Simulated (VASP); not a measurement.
Calculation: PBE GGA, VASP's PBE PAW potentials (set 64) (plane waves; VASP).

Input for VASP

INCAR:
```
# general
SYSTEM =Sr
PREC   =Accurate
ENCUT  =400
LREAL  =.False.
LASPH  =.True.

# electronic loop
EDIFF  =1E-6
NELM   =100
ALGO   =Normal
LMAXMIX=4

# smearing
ISMEAR =1
SIGMA  =0.1

# functional
GGA    =PE

# ions
ISIF   =2

# output
LWAVE  =.False.
LCHARG =.False.
```

**POSCAR**
```
Sr
1.0
  0.0000000000   3.0294630000   2.9769900000
  3.1173090000   0.0000000000   2.9769900000
  3.1173090000   3.0294630000   0.0000000000
Sr
1
Cartesian
  0.0000000000   0.0000000000   0.0000000000
```

**KPOINTS**
```
Automatic
0
G
  9 9 9
```

POTCAR, in this order: Sr_sv (PBE.64 set). Program: vasp_std.

The run wrote:

**OUTCAR**
```
 ion  position               nearest neighbor table
   1  0.000  0.000  0.000-
  LATTYP: Found a face centered orthorhombic cell.
 ALAT       =     5.9539800000
 B/A-ratio  =     1.0176261929
 C/A-ratio  =     1.0471345218
 Subroutine PRICEL returns:
 Original cell was already a primitive cell.
 Subroutine GETGRP returns: Found  8 space group operations
The static configuration has the point symmetry D_2h.
The dynamic configuration has the point symmetry D_2h.
 Subroutine INISYM returns: Found  8 space group operations
 Subroutine IBZKPT returns following result:
 Found    125 irreducible k-points:

 Following reciprocal coordinates:
            Coordinates               Weight
  0.000000  0.000000  0.000000      1.000000
  0.111111  0.000000  0.000000      8.000000
  0.222222  0.000000  0.000000      8.000000
  0.333333  0.000000  0.000000      8.000000
  0.444444  0.000000  0.000000      8.000000
  0.111111  0.111111  0.000000      2.000000
  0.222222  0.111111  0.000000      8.000000
  0.333333  0.111111  0.000000      8.000000
...
```

**OSZICAR**
```
       N       E                     dE             d eps       ncg     rms          rms(c)
DAV:   1     0.298044256187E+02    0.29804E+02   -0.43144E+03  2266   0.782E+02
DAV:   2    -0.314925353173E+00   -0.30119E+02   -0.29802E+02  2525   0.146E+02
DAV:   3    -0.158626942663E+01   -0.12713E+01   -0.12612E+01  3346   0.241E+01
DAV:   4    -0.162895195605E+01   -0.42683E-01   -0.42641E-01  3295   0.404E+00
DAV:   5    -0.162972113536E+01   -0.76918E-03   -0.76898E-03  3608   0.349E-01    0.109E+01
DAV:   6    -0.163047161786E+01   -0.75048E-03   -0.64116E-03  2872   0.107E+00    0.617E+00
DAV:   7    -0.163112126876E+01   -0.64965E-03   -0.11144E-02  2588   0.139E+00    0.286E-01
DAV:   8    -0.163112338231E+01   -0.21136E-05   -0.18827E-03  3522   0.256E-01    0.125E-01
DAV:   9    -0.163114226098E+01   -0.18879E-04   -0.22849E-05  2989   0.530E-02    0.355E-02
DAV:  10    -0.163115930559E+01   -0.17045E-04   -0.10751E-05  2747   0.328E-02    0.408E-02
DAV:  11    -0.163115861193E+01    0.69367E-06   -0.62565E-07  1806   0.838E-03
   1 F= -.16311586E+01 E0= -.16311492E+01  d E =-.280968E-04
```

OUTCAR:
```
------------------------ aborting loop because EDIFF is reached ----------------------------------------
  FORCE on cell =-STRESS in cart. coord.  units (eV):
  Direction    XX          YY          ZZ          XY          YZ          ZX
  --------------------------------------------------------------------------------------
  Total       -0.1708451     -0.1176005     -0.0931510      0.0000000      0.0000000      0.0000000
  in kB       -4.8681088     -3.3509415     -2.6542716      0.0000000      0.0000000      0.0000000
  external PRESSURE =      -3.6244407 kB  Pullay stress =       0.0000000 kB
  volume of cell :       56.23
      direct lattice vectors                 reciprocal lattice vectors
     0.000000000  3.029463000  2.976990000    -0.160394751  0.165045752  0.167954881
     3.117309000  0.000000000  2.976990000     0.160394751 -0.165045752  0.167954881
     3.117309000  3.029463000  0.000000000     0.160394751  0.165045752 -0.167954881
 POSITION                                       TOTAL-FORCE (eV/Angst)
 -----------------------------------------------------------------------------------
      0.00000      0.00000      0.00000         0.000000      0.000000      0.000000
 -----------------------------------------------------------------------------------
    total drift:                               -0.000000     -0.000000     -0.000000
  FREE ENERGIE OF THE ION-ELECTRON SYSTEM (eV)
  ---------------------------------------------------
  free  energy   TOTEN  =        -1.6311586119 eV

  energy  without entropy=       -1.6311305151  energy(sigma->0) =       -1.63114925
```
(Selected blocks of OUTCAR.)

### OUTCAR
```
 val. band max:        1.4970940388   @ k =  -0.3333   0.2222   0.4444

 cond. band min:       1.5058838553   @ k =  -0.3333   0.4444   0.2222


 Fermi energy:         1.5011867759

 k-point     1 :       0.0000    0.0000    0.0000
  band No.  band energies     occupation
      1     -35.1507      2.00000
      2     -17.0434      2.00000
      3     -17.0400      2.00000
      4     -17.0384      2.00000
      5      -2.1039      2.00000
      6       3.7064      0.00000
      7       3.8574      0.00000
      8       3.9420      0.00000
      9       5.0870      0.00000

 k-point     2 :       0.1111    0.0000    0.0000
  band No.  band energies     occupation
      1     -35.1492      2.00000
      2     -17.0623      2.00000
      3     -17.0456      2.00000
      4     -17.0414      2.00000
      5      -1.9102      2.00000
      6       3.5284      0.00000
      7       3.8576      0.00000
      8       3.9981      0.00000
      9       4.9971      0.00000

 k-point     3 :       0.2222    0.0000    0.0000
  band No.  band energies     occupation
      1     -35.1455      2.00000
      2     -17.1165      2.00000
      3     -17.0546      2.00000
      4     -17.0473      2.00000
      5      -1.3615      2.00000
      6       2.9294     -0.00000
      7       3.8917      0.00000
      8       4.1074      0.00000
      9       5.0625      0.00000

 k-point     4 :       0.3333    0.0000    0.0000
  band No.  band energies     occupation
      1     -35.1413      2.00000
      2     -17.1771      2.00000
      3     -17.0647      2.00000
      4     -17.0539      2.00000
      5      -0.5635      2.00000
      6       2.2754     -0.00000
      7       3.7193      0.00000
      8       3.9799      0.00000
      9       5.5979      0.00000

 k-point     5 :       0.4444    0.0000    0.0000
  band No.  band energies     occupation
      1     -35.1386      2.00000
      2     -17.2161      2.00000
      3     -17.0713      2.00000
...
```

The compound is Sr in the fcc structure. The cell was not relaxed at this level, and the lattice is strained from cubic to orthorhombic (Fmmm).
